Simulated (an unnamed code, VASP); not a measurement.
**One calculation of TiNb3B, two programs**

Contents of INCAR:

```
PREC = Accurate
ENCUT = 600
EDIFF = 1E-7
ISMEAR = 0
SIGMA = 0.1
LREAL = False
LASPH = True
NELM = 80
ALGO = Normal
ISIF = 3
LWAVE = False
LCHARG = False
GGA = PE
IBRION = 2
NSW = 90
EDIFFG = -0.04
```

Contents of KPOINTS:

```
regular mesh
0
Gamma
  4 4 4
```

POSCAR

```
TiNb3B
1.0
    4.0397255100      0.0000000000      0.0000000000
    0.0000000000      4.0397255100      0.0000000000
    0.0000000000      0.0000000000      4.0397255100
Ti Nb B
1 3 1
Direct
    0.5000000000      0.5000000000      0.5000000000
    0.0000000000      0.0000000000      0.5000000000
    0.5000000000      0.0000000000      0.0000000000
    0.0000000000      0.5000000000      0.0000000000
    0.0000000000      0.0000000000      0.0000000000
```

Input for the unnamed code:

```yaml
crystal:
  lattice:
    - [4.03972551, 0.0, 0.0]
    - [0.0, 4.03972551, 0.0]
    - [0.0, 0.0, 4.03972551]
  atoms:
    - { symbol: Ti, position: [0.5, 0.5, 0.5] }
    - { symbol: Nb, position: [0.0, 0.0, 0.5] }
    - { symbol: Nb, position: [0.5, 0.0, 0.0] }
    - { symbol: Nb, position: [0.0, 0.5, 0.0] }
    - { symbol: B, position: [0.0, 0.0, 0.0] }
basis:
  ecutwfc: 420
kpoints:
  mp_grid: { grid: [4, 4, 4] }
hamiltonian:
  xc: pbe
scf:
  occupations: { method: gaussian, width: 0.1 }
  lower_state_search: "off"
output:
  forces: true
  stress: true
  eigenvalues: true
relax:
  adjacent_minimum: "off"
  f_tol: 0.04
  max_steps: 70
  cell: { stress_tol: 0.4 }
```

Change from the starting cell: species swapped into the CsAuBr3 type (Pm-3m, No. 221).

Alike in both runs: task relaxation of cell and atoms; functional PBE; k mesh 4 × 4 × 4; occupations gaussian, width 0.1 eV; no spin polarisation.

|  | VASP | unnamed code |
| --- | --- | --- |
| version | VASP 6.6.1 | unnamed code |
| potentials or method | VASP PAW PBE potentials, release 64 (Ti_sv, Nb_sv, B) | scalar-relativistic, plane waves, PAW |
| plane-wave cutoff (eV) | 600 | 420 |
| valence electrons in the cell | 54 | 54 |

The unnamed code gave:

| Quantity | Value |
| --- | --- |
| gap on the k mesh at the Fermi level, each at its own relaxed structure (eV) | none |
| relaxed volume (Å³/atom) | 16.97 |
| relaxed cell length with the largest relative difference (Å) | 4.394 |
| energy change over the relaxation (meV/atom) | -635 |

Problem. Estimate VASP's values.

Solution. gap on the k mesh at the Fermi level, each at its own relaxed structure (eV): none; relaxed volume (Å³/atom): 16.97; relaxed cell length with the largest relative difference (Å): 4.394; energy change over the relaxation (meV/atom): -626.

A gap of «none» marks a metal or a gap that the smearing closes.

Caveats: the k mesh is coarse (spacing up to 0.39 Å⁻¹), so the values aren't converged; the volume moved by over 15 % (VASP).

Time and hardware:

|  | unnamed code | VASP |
| --- | --- | --- |
| wall time | 7.4 s | not given |
| run on | 1 thread | 1 core |
| processor | AMD EPYC 7R43 (Zen 3) | Intel Xeon 8259CL |
| launch command | `dft run input.yaml --threads 1 --pin off --max-ram 2560MiB --backend cpu --events-out ev --progress --plain --runs-dir out` | `mpirun -np 1 vasp_std > vasp.out` |

Each run was timed once on a host shared with other jobs, which can slow it. The unnamed code's time covers its whole relaxation, of 6 steps. The unnamed code was a development build. These times show the scale of the cost.
